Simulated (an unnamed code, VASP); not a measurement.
**Zr2NF2 in VASP and in the unnamed code**

```xyz
5
Lattice="2.9992 0.0000 0.0000 -1.4996 2.5973 0.0000 0.0000 0.0000 34.0000" Properties=species:S:1:pos:R:3 pbc="T T T"
Zr    0.0000    1.7316   18.3825
Zr    1.4996    0.8658   15.6175
N     0.0000    0.0000   17.0000
F     0.0000    0.0000   19.8198
F     0.0000    0.0000   14.1802
```

Change from the starting cell: biaxial strain -0.040, atoms relaxed.

Alike in both runs: functional PBE; dispersion D3(BJ); k mesh 15 × 15 × 1; occupations gaussian, width 0.1 eV; no spin polarisation.

The unnamed code relaxed the structure, and its values are those at the end. VASP's run is a single point on that final structure, the one shown.

|  | VASP | unnamed code |
| --- | --- | --- |
| version | VASP 6.6.1 | unnamed code |
| potentials or method | VASP PAW PBE potentials, release 64 (Zr_sv, N, F) | scalar-relativistic, plane waves, PAW |
| plane-wave cutoff (eV) | 520 | 420 |
| valence electrons in the cell | 43 | 43 |

The unnamed code gave:

| Item | Value |
| --- | --- |
| gap on the k mesh at the Fermi level (eV) | none |
| rms of the force components (eV/Å) | 0.001 |

Question: Which values does VASP return?

Answer: gap on the k mesh at the Fermi level (eV): none; rms of the force components (eV/Å): 0.014.

A gap of «none» marks a metal or a gap that the smearing closes. The unnamed code warned: «stress_scf_threshold_loose».

Caveats: an odd number of electrons without spin polarisation forces a metal; a magnetic or distorted state may lie lower.
